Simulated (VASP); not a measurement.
Data:

```xyz
2
Lattice="0.0000 2.7505 2.7092 2.7505 0.0000 2.7092 2.7505 2.7505 0.0000" Properties=species:S:1:pos:R:3 pbc="T T T"
Ga     0.0000     0.0000     0.0000
P      1.3752     1.3752     1.3546
```

Method: PBE GGA, VASP's PBE PAW potentials (set 64) (plane waves; VASP 6.6.1). Settings: 480 eV cut-off, 8×8×8 Γ-centred mesh, Gaussian smearing of 0.050 eV, potentials Ga_d P.

Question: Give the stress tensor in GPa (positive for a compressed cell).

Answer: 
```
1.02  0.00  0.00
0.00  1.02  0.00
0.00  0.00  2.10
```
The pressure is its mean diagonal, 1.38 GPa.

The compound is GaP in the zinc blende structure. This cell was strained or had an atom moved on purpose.
